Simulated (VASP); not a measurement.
# BaReO3 (Pm-3m) in VASP: relaxation of cell and atoms with PBEsol

Aim: the relaxation of cell and atoms of BaReO3 with PBEsol.

Program: VASP 6.6.1. These are calculated values, not measurements. Logs are shortened: lines on timing, memory, paths and dates and some standing lists are left out, and cuts for length are marked.

## (1) The cell of the first run

The structure is cubic, space group Pm-3m (No. 221). The conventional cell has a = 4.060 Å, b = 4.060 Å, c = 4.060 Å, α = 90.00°, β = 90.00°, γ = 90.00°. Within 3.8 Å of Ba (site symmetry m-3m) lie 12 O at 2.87 Å and 8 Re at 3.52 Å. Re (site symmetry m-3m) has 6 O at 2.03 Å within 2.7 Å. O (site symmetry 4/mmm) has 2 Re at 2.03 Å within 2.7 Å.

## (2) Relaxation of cell and atoms, PBEsol

INCAR

```
SYSTEM = BaReO3
PREC = Accurate
ENCUT = 600
EDIFF = 1E-6
ISMEAR = -1
SIGMA = 0.1
LREAL = .FALSE.
LASPH = .TRUE.
NELM = 80
ALGO = Normal
ISIF = 3
LWAVE = .FALSE.
LCHARG = .FALSE.
GGA = PS
IBRION = 2
NSW = 80
EDIFFG = -0.01
```

KPOINTS

```
Automatic mesh
0
G
  5 5 5
  0 0 0
```

POSCAR

```
BaReO3
1.0
    4.0600000000      0.0000000000      0.0000000000
    0.0000000000      4.0600000000      0.0000000000
    0.0000000000      0.0000000000      4.0600000000
Ba Re O
1 1 3
Direct
    0.0000000000      0.0000000000      0.0000000000
    0.5000000000      0.5000000000      0.5000000000
    0.5000000000      0.5000000000      0.0000000000
    0.0000000000      0.5000000000      0.5000000000
    0.5000000000      0.0000000000      0.5000000000
```

Potentials or basis: VASP PAW PBE potentials, release 64 (Ba_sv, Re, O).

Command:

```
> cat potpaw_PBE.64/Ba_sv/POTCAR potpaw_PBE.64/Re/POTCAR potpaw_PBE.64/O/POTCAR > POTCAR
> mpirun -np 1 vasp_std > vasp.out
```

OUTCAR:

```text
SYSTEM = BaReO3
   PREC = Accurate
   ENCUT = 600
   EDIFF = 1E-6
   ISMEAR = -1
   LREAL = .FALSE.
   LASPH = .TRUE.
   NELM = 80
   ISIF = 3
   GGA = PS
   IBRION = 2
   NSW = 80
   EDIFFG = -0.01

 ion  position               nearest neighbor table
   1  0.000  0.000  0.000-   3 2.87   4 2.87   5 2.87   4 2.87   5 2.87   3 2.87   4 2.87   4 2.87
                             3 2.87   5 2.87   5 2.87   3 2.87   2 3.52   2 3.52   2 3.52   2 3.52
   2  0.500  0.500  0.500-   3 2.03   4 2.03   5 2.03   3 2.03   5 2.03   4 2.03   1 3.52   1 3.52
                             1 3.52   1 3.52   1 3.52   1 3.52   1 3.52   1 3.52
   3  0.500  0.500  0.000-   2 2.03   2 2.03   1 2.87   1 2.87   1 2.87   1 2.87
   4  0.000  0.500  0.500-   2 2.03   2 2.03   1 2.87   1 2.87   1 2.87   1 2.87
   5  0.500  0.000  0.500-   2 2.03   2 2.03   1 2.87   1 2.87   1 2.87   1 2.87

  LATTYP: Found a simple cubic cell.
 ALAT       =     4.0600000000

  Lattice vectors:

 A1 = (   4.0600000000,   0.0000000000,   0.0000000000)
 A2 = (   0.0000000000,   4.0600000000,   0.0000000000)
 A3 = (   0.0000000000,   0.0000000000,   4.0600000000)

Analysis of symmetry for initial positions (statically):
=====================================================================
 Subroutine PRICEL returns:
 Original cell was already a primitive cell.

 Routine SETGRP: Setting up the symmetry group for a
 simple cubic supercell.

 Subroutine GETGRP returns: Found 48 space group operations
 (whereof 48 operations were pure point group operations)
 out of a pool of 48 trial point group operations.

The static configuration has the point symmetry O_h .

Analysis of symmetry for dynamics (positions and initial velocities):
=====================================================================
 Subroutine PRICEL returns:
 Original cell was already a primitive cell.

 Routine SETGRP: Setting up the symmetry group for a
 simple cubic supercell.

 Subroutine GETGRP returns: Found 48 space group operations
 (whereof 48 operations were pure point group operations)
 out of a pool of 48 trial point group operations.

The dynamic configuration has the point symmetry O_h .

 Subroutine INISYM returns: Found 48 space group operations
 (whereof 48 operations are pure point group operations),
 and found     1 'primitive' translations

----------------------------------------------------------------------------------------

                                     Primitive cell

  volume of cell :      66.9234

  direct lattice vectors                    reciprocal lattice vectors
     4.060000000  0.000000000  0.000000000     0.246305419  0.000000000  0.000000000
     0.000000000  4.060000000  0.000000000     0.000000000  0.246305419  0.000000000
     0.000000000  0.000000000  4.060000000     0.000000000  0.000000000  0.246305419

  length of vectors
     4.060000000  4.060000000  4.060000000     0.246305419  0.246305419  0.246305419

  position of ions in fractional coordinates (direct lattice)
     0.000000000  0.000000000  0.000000000
     0.500000000  0.500000000  0.500000000
     0.500000000  0.500000000  0.000000000
     0.000000000  0.500000000  0.500000000
     0.500000000  0.000000000  0.500000000

  ion indices of the primitive-cell ions
   primitive index   ion index
                 1           1
                 2           2
                 3           3
                 4           4
                 5           5

----------------------------------------------------------------------------------------

 KPOINTS: Automatic mesh

Automatic generation of k-mesh.
 Grid dimensions read from file:
 generate k-points for:    5    5    5

 Generating k-lattice:

  Cartesian coordinates                     Fractional coordinates (reciprocal lattice)
     0.049261084  0.000000000  0.000000000     0.200000000  0.000000000  0.000000000
     0.000000000  0.049261084  0.000000000     0.000000000  0.200000000  0.000000000
     0.000000000  0.000000000  0.049261084     0.000000000  0.000000000  0.200000000

  Length of vectors
     0.049261084  0.049261084  0.049261084

  Shift w.r.t. Gamma in fractional coordinates (k-lattice)
     0.000000000  0.000000000  0.000000000

 Subroutine IBZKPT returns following result:
 ===========================================

 Found     10 irreducible k-points:

 Following reciprocal coordinates:
            Coordinates               Weight
  0.000000  0.000000  0.000000      1.000000
  0.200000  0.000000  0.000000      6.000000
  0.400000  0.000000  0.000000      6.000000
  0.200000  0.200000  0.000000     12.000000
  0.400000  0.200000  0.000000     24.000000
  0.400000  0.400000  0.000000     12.000000
  0.200000  0.200000  0.200000      8.000000
  0.400000  0.200000  0.200000     24.000000
  0.400000  0.400000  0.200000     24.000000
  0.400000  0.400000  0.400000      8.000000
   k-points           NKPTS =     10   k-points in BZ     NKDIM =     10   number of bands    NBANDS=     21
   number of dos      NEDOS =    301   number of ions     NIONS =      5
   total plane-waves  NPLWV =  32768
   dimension x,y,z NGX =    32 NGY =   32 NGZ =   32
   dimension x,y,z NGXF=    64 NGYF=   64 NGZF=   64
   ions per type =               1   1   3
   NGX,Y,Z   is equivalent  to a cutoff of  13.10, 13.10, 13.10 a.u.
   NGXF,Y,Z  is equivalent  to a cutoff of  26.21, 26.21, 26.21 a.u.
 SYSTEM =  BaReO3
   PREC   = accura    normal or accurate (medium, high low for compatibility)
   ISTART =      0    job   : 0-new  1-cont  2-samecut
   ICHARG =      2    charge: 1-file 2-atom 10-const
   ISPIN  =      1    spin polarized calculation?
   LNONCOLLINEAR =      F non collinear calculations
   LSORBIT =      F    spin-orbit coupling
   LASPH  =      T    aspherical Exc in radial PAW
   ENCUT  =  600.0 eV  44.10 Ry    6.64 a.u.   8.11  8.11  8.11*2*pi/ulx,y,z
   NELM   =     80;   NELMIN=  2; NELMDL= -5     # of ELM steps
   EDIFF  = 0.1E-05   stopping-criterion for ELM
   LREAL  =      F    real-space projection
   EDIFFG = -.1E-01   stopping-criterion for IOM
   NSW    =     80    number of steps for IOM
   IBRION =      2    ionic relax: 0-MD 1-quasi-New 2-CG
   NFREE  =      1    steps in history (QN), initial steepest desc. (CG)
   ISIF   =      3    stress and relaxation
   ISYM   =      2    0-nonsym 1-usesym 2-fastsym
   POTIM  = 0.5000    time-step for ionic-motion
   TEBEG  =    0.0;   TEEND  =   0.0 temperature during run
   PSTRESS=    0.0 pullay stress
   NELECT =      35.0000    total number of electrons
   NUPDOWN=      -1.0000    fix difference up-down
   EMIN   =  10.00;   EMAX   =-10.00  energy-range for DOS
   EFERMI =   0.00;   METHOD = LEGACY
   ISMEAR =    -1;   SIGMA  =   0.10  broadening in eV -4-tet -1-fermi 0-gaus
   EFERMI_NEDOS =   21; number of points for ismear=-14 and -15
   IALGO  =     38    algorithm
   IMIX   =      4    mixing-type and parameters
     AMIX     =   0.40;   BMIX     =  1.00
     AMIX_MAG =   1.60;   BMIX_MAG =  1.00
  volume/ion in A,a.u.               =      13.38        90.32
  Fermi-wavevector in a.u.,A,eV,Ry     =   1.318980  2.492510 23.670161  1.739708
  Thomas-Fermi vector in A             =   2.448911
   LORBIT       =      0    0 simple, 1 ext, 2 COOP (PROOUT), +10 PAW based schemes
   GGA     = PS    functional components
   LHFCALC =     F    Hartree Fock is set to
   AEXX    =    0.0000 exact exchange contribution
   IVDW    =     0    specifies the selected vdW correction
   LEPSILON=     F    determine dielectric tensor
   LRPA    =     F    only Hartree local field effects (RPA)
 conjugate gradient relaxation of ions
 non-spin polarized calculation
  energy-cutoff  :      600.00
  volume of cell :       66.92
 maximum number of plane-waves:      2257
   NGX = 17   NGY = 17   NGZ = 17

--------------------------------------- Ionic step        1  -------------------------------------------

 number of electron      35.0000017 magnetization

 Free energy of the ion-electron system (eV)
  ---------------------------------------------------
  ext. energy  EPLUGINS =         0.00000000
  ---------------------------------------------------
  free energy    TOTEN  =       -41.33537288 eV

  energy without entropy =      -41.19919552  energy(sigma->0) =      -41.26728420

------------------------ aborting loop because EDIFF is reached ----------------------------------------

  FORCE on cell =-STRESS in cart. coord.  units (eV):
  Direction    XX          YY          ZZ          XY          YZ          ZX
  --------------------------------------------------------------------------------------
  -------------------------------------------------------------------------------------
  Total       -2.5334962     -2.5334962     -2.5334962      0.0000000      0.0000000     -0.0000000
  in kB      -60.6530626    -60.6530626    -60.6530626      0.0000000      0.0000000     -0.0000000
  external PRESSURE =     -60.6530626 kB  Pullay stress =       0.0000000 kB
[... 63 lines left out ...]
  energy  without entropy=      -41.1622753866  energy(sigma->0) =      -41.22742836

--------------------------------------- Ionic step        3  -------------------------------------------

 number of electron      35.0000007 magnetization

 Free energy of the ion-electron system (eV)
  ---------------------------------------------------
  ext. energy  EPLUGINS =         0.00000000
  ---------------------------------------------------
  free energy    TOTEN  =       -41.37536056 eV

  energy without entropy =      -41.24170911  energy(sigma->0) =      -41.30853484

 E-fermi :   6.2934     XC(G=0): -11.7768

 val. band max:        6.2481296992   @ k =   0.4000   0.2000   0.0000
 cond. band min:       6.2980827135   @ k =   0.4000   0.4000   0.0000
 fundamental gap:      0.0499530143
 Fermi energy:         6.2934019327

 k-point     1 :       0.0000    0.0000    0.0000
  band No.  band energies     occupation
      1     -21.6643      2.00000
      2     -14.4034      2.00000
      3     -13.7255      2.00000
      4     -13.7255      2.00000
      5      -6.8578      2.00000
      6      -6.8578      2.00000
[... 261 lines left out ...]
  FREE ENERGIE OF THE ION-ELECTRON SYSTEM (eV)
  ---------------------------------------------------
  free  energy   TOTEN  =       -41.3753605617 eV

  energy  without entropy=      -41.2417091140  energy(sigma->0) =      -41.30853484

 reached required accuracy - stopping structural energy minimisation
```

Run time: 34 s. Hardware: 1 thread of Intel Xeon 8481C, shared host; peak memory 0.2 GiB.

Results:

| Item | Value |
| --- | --- |
| Free energy | -41.3754 eV |
| Relaxed volume | 12.98 Å³/atom |
| Relaxed cell | a = 4.019 Å, b = 4.019 Å, c = 4.019 Å, α = 90.00°, β = 90.00°, γ = 90.00° |
| Space group after relaxing (to 0.1 Å) | Pm-3m (No. 221) |
| Energy gained by relaxing | 8.0 meV/atom |
| Ionic steps | 3 |
| Pressure after relaxing | -0.1 GPa |
| Band gap on the k mesh | zero (an odd number of electrons rules out a gap without spin polarisation) |

Step by step:
```tsv
step	energy change (eV)	largest force (eV/Å)	pressure (GPa)	volume (Å³)
1	0.0000	0.0000	-6.07	66.92
2	0.0428	0.0000	10.11	62.13
3	-0.0400	0.0000	-0.06	64.90
```

Final structure:
```yaml
crystal:
  lattice:
    - [4.01856, 0.00000, 0.00000]
    - [0.00000, 4.01856, 0.00000]
    - [0.00000, 0.00000, 4.01856]
  atoms:
    - { symbol: Ba, position: [0.00000, 0.00000, 0.00000] }
    - { symbol: Re, position: [0.50000, 0.50000, 0.50000] }
    - { symbol: O, position: [0.50000, 0.50000, 0.00000] }
    - { symbol: O, position: [0.00000, 0.50000, 0.50000] }
    - { symbol: O, position: [0.50000, 0.00000, 0.50000] }
```

Levels at points of the mesh, in eV from the Fermi level:
| k point | band 14 | band 15 | band 16 | band 17 | band 18 | band 19 | band 20 | band 21 |
| --- | --- | --- | --- | --- | --- | --- | --- | --- |
| (0.00, 0.00, 0.00) | -3.80 | -3.80 | -3.80 | -2.69 | -2.69 | -2.69 | 1.09 | 1.09 |

Caveat: the PAW data sets were made with another functional, which shifts forces and pressure a little; spin-orbit coupling is left out, which moves the levels of the heavy elements; an odd number of electrons without spin polarisation forces a metal; a magnetic or distorted state may lie lower.

The gap in the log of VASP goes by the Fermi energy; the results here count the filled bands.